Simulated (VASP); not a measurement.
Input:

```yaml
crystal:
  lattice:
    - [3.54025, 0.00000, 0.00000]
    - [0.00000, 3.54025, 0.00000]
    - [0.00000, 0.00000, 3.54025]
  atoms:
    - { symbol: Fe, position: [0.00000, 0.00000, 0.00000], spin: 2.9 }
    - { symbol: Ni, position: [0.00000, 0.50000, 0.50000], spin: 0.6 }
    - { symbol: Ni, position: [0.50000, 0.00000, 0.50000], spin: 0.6 }
    - { symbol: Ni, position: [0.50000, 0.50000, 0.00000], spin: 0.6 }
```

Computed with PBE GGA, VASP's PBE PAW potentials (set 64) (plane waves; VASP). Run with 480 eV cut-off, 8×8×8 Γ-centred mesh, first-order Methfessel-Paxton smearing of 0.10 eV, potentials Fe Ni.

Stress in GPa, positive for a compressed cell; the cube axes lie along x, y and z, and the ions stay on their sites.

```tsv
strain	σxx	σyy	σzz
none	0.56	0.56	0.56
εzz = -1.0 %	2.15	2.15	3.34
εxx = -1.0 %, εzz = -1.0 %	5.04	3.74	5.04
εzz = +2.0 %	-2.27	-2.27	-4.56
εyy = +1.0 %	-0.91	-2.05	-0.91
```

**Question.** Fit C11 and C12 to these rows, and predict the stress for εxx = -4.0 %, εzz = -4.0 %.

**Answer.** Least squares on Δσ_i = −C11 ε_i − C12 (ε_j + ε_k) over all components shown gives C11 = 269 GPa and C12 = 152 GPa, and so σxx, σyy, σzz = 17.42, 12.73, 17.42 GPa. The run gave 22.16, 15.14, 22.16 GPa; the difference holds the non-linear terms and numerical noise.

Left out are shears, moved atoms, failed runs and, from the fit, strains over 2.5 %.

The compound is Ni3Fe in the L1_2 structure. The spin order is the one that the start imposed; others were not tried in this run.
